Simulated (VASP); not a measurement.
Method: r2SCAN meta-GGA, VASP's PBE PAW potentials (set 64) (plane waves; VASP). For the first row: Numerical set-up: 520 eV cut-off, 16×16×16 Γ-centred mesh, tetrahedra with Blöchl corrections, potentials C W_sv.

```json
[
 {"system": "WC (relaxed from the rocksalt structure, space group Fm-3m)", "energy (eV/atom)": "-30.3130"},
 {"system": "C (graphite)", "energy (eV/atom)": "-9.9387"},
 {"system": "W (bcc)", "energy (eV/atom)": "-51.3536"}
]
```

The references are the elements' solids at the same level; no temperature or zero-point terms are added.    Spin-orbit coupling is left out, which shifts such energies by up to tenths of an eV for the heavy elements here.

Problem. What is the formation energy per atom of WC in the rocksalt structure, a hypothetical form here (ordinary tungsten carbide is hexagonal)?

Solution. The references average (1×(-9.9387) + 1×(-51.3536))/2 = -30.6461 eV, so the formation energy is -30.3130 − (-30.6461) = 0.333 eV/atom.
